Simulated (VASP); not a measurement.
Given:

```
CELL_PARAMETERS angstrom
      0.00000     2.20527     2.20527
      2.20527     0.00000     2.20527
      2.20527     2.20527     0.00000
ATOMIC_POSITIONS crystal
  Nb 0.00000 0.00000 0.00000
  N  0.50000 0.50000 0.50000
```

Method: r2SCAN meta-GGA, VASP's PBE PAW potentials (set 64) (plane waves; VASP 6.6.1). Run with 520 eV cut-off, 16×16×16 Γ-centred mesh, tetrahedra with Blöchl corrections, potentials Nb_sv N.

Question: Predict the energy per atom (σ→0), band gap (over mesh and band path) with the smallest direct gap where there is one.

Answer: 
* **band gap (over mesh and band path)**: none (metal, semimetal or under 0.01 eV)
* **energy per atom (σ→0)**: -18.128 eV/atom

Only differences to runs with the same potentials and settings are physical.

The structure was generated: NbN was put into the rock salt type (Fm-3m), which need not be its known phase. It was relaxed first, which changed the volume by -34 %. VASP warned that the highest band is occupied, so more bands are needed.
